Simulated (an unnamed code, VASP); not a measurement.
# Cross-check of ZnO between VASP and the unnamed code, part 2 of 2

Wanted: the spread between two codes on one cell, functional and k mesh. The cell is taken from a series of runs on this material, whose earlier steps may have relaxed, scaled, displaced or heated it; both programs get it as it stands.

VASP 6.6.1 and the unnamed code.

So far: Starting point; the unnamed code: relaxation of cell and atoms, PBEsol.

### 3. VASP: relaxation of cell and atoms, PBEsol

Level of this step: PBEsol; plane waves and PAW (Zn, O) (VASP).

The same cell, functional, mesh and smearing now go to VASP, with its own data sets.

Lines of VASP's logs that name or quote its potential files are left out.

INCAR

```
SYSTEM = ZnO
PREC = Accurate
ENCUT = 600
EDIFF = 1E-07
NELM = 120
ISMEAR = -1
SIGMA = 0.02
LREAL = .FALSE.
ALGO = Normal
GGA = PS
NBANDS = 89
LORBIT = 11
LWAVE = .FALSE.
LCHARG = .FALSE.
ISIF = 3
IBRION = 2
NSW = 80
EDIFFG = -0.005
LASPH = .TRUE.
GGA_COMPAT = .FALSE.
NELMIN = 4
EFERMI = MIDGAP
KPAR = 4
```

POSCAR

```
ZnO
1.0
    6.5000000000      0.0000000000      0.0000000000
   -3.2500000000      5.6291651200      0.0000000000
    0.0000000000      0.0000000000      5.2070000000
Zn O
8 8
Direct
    0.1666666767      0.3333333433      0.0000000000
    0.3333333433      0.1666666767      0.5000000000
    0.1666666767      0.8333333433      0.0000000000
    0.3333333433      0.6666666767      0.5000000000
    0.6666666767      0.3333333433      0.0000000000
    0.8333333433      0.1666666767      0.5000000000
    0.6666666767      0.8333333433      0.0000000000
    0.8333333433      0.6666666767      0.5000000000
    0.3333333433      0.1666666767      0.1201415200
    0.1666666767      0.3333333433      0.6201415200
    0.3333333433      0.6666666767      0.1201415200
    0.1666666767      0.8333333433      0.6201415200
    0.8333333433      0.1666666767      0.1201415200
    0.6666666767      0.3333333433      0.6201415200
    0.8333333433      0.6666666767      0.1201415200
    0.6666666767      0.8333333433      0.6201415200
```

KPOINTS

```
Automatic mesh
0
Gamma
5 5 5
0 0 0
```

Potentials, in the order of the species: Zn and O (PBE family, release 64).

The run is started by

```sh
$ mpirun -np 4 vasp_std
```

Numbers of over 12 decimals in the logs are rounded to 6 here.

Output:

```text
[banner, memory and clock lines left out]
running    4 mpi-ranks, on    1 nodes
 distrk:  each k-point on    1 cores,    4 groups
 distr:  one band on    1 cores,    1 groups

 POSCAR found type information on POSCAR ZnO
 POSCAR found :  2 types and      16 ions
|                                                                             |
|               ----> ADVICE to this user running VASP <----                  |
|                                                                             |
|     You enforced a specific xc type in the INCAR file but a different       |
|     [... a line on the potential file left out ...]
|     I HOPE YOU KNOW WHAT YOU ARE DOING!                                     |
|                                                                             |

 LDA part: xc-table for (Slater+PW92), standard interpolation
 POSCAR, INCAR and KPOINTS ok, starting setup
 FFT: planning ... GRIDC
 FFT: planning ... GRID_SOFT
 FFT: planning ... GRID
 WAVECAR not read
 entering main loop
       N       E                     dE             d eps       ncg     rms          rms(c)
DAV:   1     0.189957678251E+04    0.18996E+04   -0.70870E+04  2670   0.259E+03
DAV:   2     0.320330894056E+03   -0.15792E+04   -0.14775E+04  2670   0.666E+02
DAV:   3    -0.511624091397E+02   -0.37149E+03   -0.35450E+03  2808   0.259E+02
DAV:   4    -0.881578815016E+02   -0.36995E+02   -0.36423E+02  3064   0.851E+01
DAV:   5    -0.888403085546E+02   -0.68243E+00   -0.68058E+00  2916   0.120E+01    0.280E+01
DAV:   6    -0.770072446009E+02    0.11833E+02   -0.33843E+01  4304   0.701E+01    0.177E+01
DAV:   7    -0.778763609527E+02   -0.86912E+00   -0.12113E+01  2792   0.187E+01    0.108E+01
DAV:   8    -0.779911965986E+02   -0.11484E+00   -0.37828E+00  3641   0.108E+01    0.412E+00
DAV:   9    -0.776426079776E+02    0.34859E+00   -0.87422E-01  4130   0.951E+00    0.102E+00
DAV:  10    -0.776582878501E+02   -0.15680E-01   -0.35985E-01  2783   0.227E+00    0.315E-01
DAV:  11    -0.776577600013E+02    0.52785E-03   -0.11792E-02  3027   0.529E-01    0.110E-01
DAV:  12    -0.776578139515E+02   -0.53950E-04   -0.52921E-04  2905   0.113E-01    0.389E-02
DAV:  13    -0.776578565471E+02   -0.42596E-04   -0.97864E-05  3028   0.377E-02    0.499E-02
DAV:  14    -0.776578143596E+02    0.42187E-04   -0.10753E-04  3416   0.573E-02    0.654E-03
DAV:  15    -0.776578154916E+02   -0.11320E-05   -0.17460E-05  2838   0.238E-02    0.327E-03
DAV:  16    -0.776578155386E+02   -0.47057E-07   -0.71824E-08  1969   0.358E-03
   1 F= -.77657816E+02 E0= -.77657816E+02  d E =-.776578E+02
[... from here on, the cycles between the ionic steps are left out ...]
   2 F= -.77662022E+02 E0= -.77662022E+02  d E =-.420661E-02
   3 F= -.77662622E+02 E0= -.77662622E+02  d E =-.480663E-02
   4 F= -.77662620E+02 E0= -.77662620E+02  d E =-.480469E-02
   5 F= -.77662931E+02 E0= -.77662931E+02  d E =-.311034E-03
   6 F= -.77663092E+02 E0= -.77663092E+02  d E =-.472023E-03
   7 F= -.77663054E+02 E0= -.77663054E+02  d E =-.434263E-03
   8 F= -.77663123E+02 E0= -.77663123E+02  d E =-.502679E-03
   9 F= -.77663345E+02 E0= -.77663345E+02  d E =-.221718E-03
  10 F= -.77663535E+02 E0= -.77663535E+02  d E =-.411870E-03
 curvature:  -1.56 expect dE=-0.692E-04 dE for cont linesearch -0.222E-05
 ZBRENT: extrapolating
 opt :   1.6305  next Energy=   -77.663537 (dE=-0.414E-03)
 bond charge predicted
       N       E                     dE             d eps       ncg     rms          rms(c)
DAV:   1    -0.776635360353E+02   -0.12573E-05   -0.29572E-03  2671   0.221E-01    0.193E-02
DAV:   2    -0.776635380602E+02   -0.20249E-05   -0.71398E-05  2919   0.460E-02    0.112E-02
DAV:   3    -0.776635367991E+02    0.12611E-05   -0.19387E-06  2956   0.801E-03    0.579E-03
DAV:   4    -0.776635364050E+02    0.39409E-06   -0.66521E-07  2750   0.436E-03    0.806E-04
DAV:   5    -0.776635364073E+02   -0.22483E-08   -0.16659E-07  1465   0.284E-03
  11 F= -.77663536E+02 E0= -.77663536E+02  d E =-.413503E-03
 curvature:  -1.51 expect dE=-0.420E-04 dE for cont linesearch -0.676E-07
 trial: gam= 0.14821 g(F)=  0.347E-05 g(S)=  0.244E-04 ort =-0.605E-05 (trialstep = 0.828E+00)
 search vector abs. value=  0.440E-04
 reached required accuracy - stopping structural energy minimisation
```

From OUTCAR (step 3):

```text
ion  position               nearest neighbor table
   1  0.167  0.333  0.000-  11 1.98   9 1.98  13 1.98  10 1.98
   2  0.333  0.167  0.500-  12 1.98  10 1.98  14 1.98   9 1.98
   3  0.167  0.833  0.000-   9 1.98  11 1.98  15 1.98  12 1.98
   4  0.333  0.667  0.500-  10 1.98  12 1.98  16 1.98  11 1.98
   5  0.667  0.333  0.000-  15 1.98  13 1.98   9 1.98  14 1.98
   6  0.833  0.167  0.500-  16 1.98  14 1.98  10 1.98  13 1.98
   7  0.667  0.833  0.000-  13 1.98  15 1.98  11 1.98  16 1.98
   8  0.833  0.667  0.500-  14 1.98  16 1.98  12 1.98  15 1.98
   9  0.333  0.167  0.120-   3 1.98   1 1.98   5 1.98   2 1.98
  10  0.167  0.333  0.620-   4 1.98   2 1.98   6 1.98   1 1.98
  11  0.333  0.667  0.120-   1 1.98   3 1.98   7 1.98   4 1.98
  12  0.167  0.833  0.620-   2 1.98   4 1.98   8 1.98   3 1.98
  13  0.833  0.167  0.120-   7 1.98   5 1.98   1 1.98   6 1.98
  14  0.667  0.333  0.620-   8 1.98   6 1.98   2 1.98   5 1.98
  15  0.833  0.667  0.120-   5 1.98   7 1.98   3 1.98   8 1.98
  16  0.667  0.833  0.620-   6 1.98   8 1.98   4 1.98   7 1.98

  LATTYP: Found a hexagonal cell.
 ALAT       =     6.5000000000
 C/A-ratio  =     0.8010769231

 Subroutine GETGRP returns: Found 12 space group operations
 (whereof  6 operations were pure point group operations)

The static configuration has the point symmetry C_3v.
 The point group associated with its full space group is C_6v.

 Found     15 irreducible k-points:

   k-points           NKPTS =     15   k-points in BZ     NKDIM =     15   number of bands    NBANDS=     89

   dimension x,y,z NGX =    54 NGY =   54 NGZ =   42
   dimension x,y,z NGXF=   108 NGYF=  108 NGZF=   84

   ENCUT  =  600.0 eV  44.10 Ry    6.64 a.u.  12.98 12.98 10.40*2*pi/ulx,y,z

   NELECT =     144.0000    total number of electrons

 k-points in reciprocal lattice and weights: Automatic mesh
   0.00000000  0.00000000  0.00000000       0.008
   0.20000000  0.00000000  0.00000000       0.048
   0.40000000 -0.00000000  0.00000000       0.048
   0.20000000  0.20000000  0.00000000       0.048
   0.40000000  0.20000000  0.00000000       0.048
   0.00000000  0.00000000  0.20000000       0.016
   0.20000000  0.00000000  0.20000000       0.096
   0.40000000 -0.00000000  0.20000000       0.096
   0.20000000  0.20000000  0.20000000       0.096
[...]
0.20000000  0.20000000  0.40000000       0.096
   0.40000000  0.20000000  0.40000000       0.096

 average (electrostatic) potential at core
       1 -35.6185       2 -35.6185       3 -35.6185       4 -35.6185       5 -35.6185
       6 -35.6185       7 -35.6185       8 -35.6185       9 -73.1697      10 -73.1697
      11 -73.1697      12 -73.1697      13 -73.1697      14 -73.1697      15 -73.1697
      16 -73.1697

 E-fermi :   1.4428

 k-point     1 :       0.0000    0.0000    0.0000
  band No.  band energies     occupation
    ...
     68       0.2857      2.00000
     69       0.2857      2.00000
     70       1.0012      2.00000
     71       1.0926      2.00000
     72       1.0926      2.00000
     73       1.7756      0.00000
     74       6.2276      0.00000
     75       6.7973      0.00000
     76       6.7973      0.00000
     77       6.7973      0.00000
    ...

 k-point     2 :       0.2000    0.0000    0.0000
  band No.  band energies     occupation
    ...
     68       0.1499      2.00000
     69       0.3331      2.00000
     70       0.4609      2.00000
     71       0.9345      2.00000
     72       1.0201      2.00000
     73       2.5408      0.00000
     74       6.0404      0.00000
     75       6.6505      0.00000
     76       6.8074      0.00000
     77       6.8074      0.00000
    ...

 k-point     3 :       0.4000   -0.0000    0.0000
  band No.  band energies     occupation
    ...
     68      -0.1188      2.00000
     69       0.3837      2.00000
     70       0.5594      2.00000
     71       0.7269      2.00000
     72       0.8213      2.00000
     73       3.6678      0.00000
     74       4.8719      0.00000
     75       6.8790      0.00000
     76       6.8790      0.00000
     77       7.5972      0.00000
    ...

  Total       -0.0612089     -0.0612089      0.0241633      0.0000000      0.0000000      0.0000000
  in kB       -0.5174102     -0.5174102      0.2042570      0.0000000      0.0000000      0.0000000
  external PRESSURE =      -0.2768545 kB  Pullay stress =       0.0000000 kB

  energy-cutoff  :      600.00
  volume of cell :      189.54
      direct lattice vectors                 reciprocal lattice vectors
     6.472942800  0.000000000 -0.000000000     0.154489238  0.089194403  0.000000000
    -3.236471400  5.605732897  0.000000000    -0.000000000  0.178388806  0.000000000
    -0.000000000 -0.000000000  5.223431828     0.000000000 -0.000000000  0.191445018

 POSITION                                       TOTAL-FORCE (eV/Angst)
 -----------------------------------------------------------------------------------
      0.00000      1.86858      5.22099        -0.000000     -0.000000      0.002121
      1.61824      0.93429      2.60927        -0.000000     -0.000000      0.002121
     -1.61824      4.67144      5.22099         0.000000     -0.000000      0.002121
      0.00000      3.73716      2.60927        -0.000000     -0.000000      0.002121
      3.23647      1.86858      5.22099        -0.000000     -0.000000      0.002121
      4.85471      0.93429      2.60927         0.000000     -0.000000      0.002121
      1.61824      4.67144      5.22099         0.000000     -0.000000      0.002121
      3.23647      3.73716      2.60927        -0.000000     -0.000000      0.002121
      1.61824      0.93429      0.63000        -0.000000      0.000000     -0.002121
      0.00000      1.86858      3.24171        -0.000000     -0.000000     -0.002121
      0.00000      3.73716      0.63000         0.000000      0.000000     -0.002121
     -1.61824      4.67144      3.24171        -0.000000      0.000000     -0.002121
      4.85471      0.93429      0.63000         0.000000      0.000000     -0.002121
      3.23647      1.86858      3.24171        -0.000000     -0.000000     -0.002121
      3.23647      3.73716      0.63000         0.000000      0.000000     -0.002121
      1.61824      4.67144      3.24171        -0.000000      0.000000     -0.002121
 -----------------------------------------------------------------------------------
    total drift:                               -0.000156     -0.000274      0.000329

  FREE ENERGIE OF THE ION-ELECTRON SYSTEM (eV)
  ---------------------------------------------------
  free  energy   TOTEN  =       -77.6635364073 eV

  energy  without entropy=      -77.6635364066  energy(sigma->0) =      -77.66353641

 reached required accuracy - stopping structural energy minimisation

 total charge
# of ion       s       p       d       tot
------------------------------------------
    1        0.464   0.499   9.905  10.868
    2        0.464   0.499   9.905  10.868
    3        0.464   0.499   9.905  10.868
    4        0.464   0.499   9.905  10.868
    5        0.464   0.499   9.905  10.868
    6        0.464   0.499   9.905  10.868
    7        0.464   0.499   9.905  10.868
    8        0.464   0.499   9.905  10.868
    9        1.541   3.441   0.000   4.982
   10        1.541   3.441   0.000   4.982
   11        1.541   3.441   0.000   4.982
   12        1.541   3.441   0.000   4.982
   13        1.541   3.441   0.000   4.982
   14        1.541   3.441   0.000   4.982
   15        1.541   3.441   0.000   4.982
   16        1.541   3.441   0.000   4.982
--------------------------------------------------
tot         16.035  31.521  79.239 126.795

[... 3 further parts left out ...]
```

### 4. Comparison

Known differences besides the potentials themselves: the unnamed code makes its cores anew for this functional, VASP keeps those of its PBE data sets; the unnamed code adds a Pulay correction to the stress that steers its cell, VASP none. Total energies have different zeros and are not compared.

Compared:

| quantity | unnamed code | VASP | difference |
| --- | --- | --- | --- |
| volume (Å³) | 188.58 | 189.54 | -0.50 % |
| edge a after relaxation, in the typed setting (Å) | 6.462 | 6.473 | -0.18 % |
| edge c after relaxation, in the typed setting (Å) | 5.215 | 5.223 | -0.15 % |

### 5. What came out

| Quantity | Value |
| --- | --- |
| difference in volume (relaxation of cell and atoms, PBEsol) | -0.50 % |

The difference in volume is -0.50 % (relaxation of cell and atoms, PBEsol), within the 1.2 % picked in this series as the mark of a large difference, as far as the stopping tolerances let one tell. Such differences can come from data sets, numerical settings and the points named under the comparisons, not from the functional's error against experiment.

[Lines on the potential files, build, host, timing and source positions are cut from VASP's logs without a mark.]

[Logs are printed without paths, hosts, clocks, repeated set-up lines and the standing remarks that a program may print on its own settings, such as how far it seeks lower states.]

[Hosts, paths, dates, database ids (printed as entryN), source tags and the programs' standing remarks are cut or masked in the printed files.]

[VASP runs that did not converge can be left out without a line of their own.]
